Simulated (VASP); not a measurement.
```
CELL_PARAMETERS angstrom
      0.00000     3.26896     3.26896
      3.26896     0.00000     3.26896
      3.26896     3.26896     0.00000
ATOMIC_POSITIONS crystal
  Sn 0.00000 0.00000 0.00000
  Sn 0.25000 0.25000 0.25000
```

Method: PBEsol GGA, VASP's PBE PAW potentials (set 64) (plane waves; VASP). Settings: 480 eV cut-off, 10×10×10 Γ-centred mesh, first-order Methfessel-Paxton smearing of 0.10 eV, potentials Sn_d.

Energy and stress use the plane-wave basis of the starting cell.

Problem. The ions, cell shape and volume at an external pressure of 10.0 GPa are relaxed. Which structure does the run end with?

Solution. 
```
CELL_PARAMETERS angstrom
      0.00000     3.09641     3.09641
      3.09641     0.00000     3.09641
      3.09641     3.09641     0.00000
ATOMIC_POSITIONS crystal
  Sn 0.00000 0.00000 0.00000
  Sn 0.25000 0.25000 0.25000
```
Space group Fd-3m (227), at a tolerance of 0.03 Å.

Problem. How do energy and volume change from the first to the last step?

Solution. The energy (σ→0) changes by +139.1 meV/atom and the volume by -15.0 %, in 7 ionic steps.

The compound is Sn in the diamond structure, grey tin, stable below 13 °C at ambient pressure. This run relaxes it under an external pressure of 10 GPa, where real tin takes denser structures, so the result is a hypothetical compressed grey tin. Symmetry was kept, so distortions that lower it aren't found.
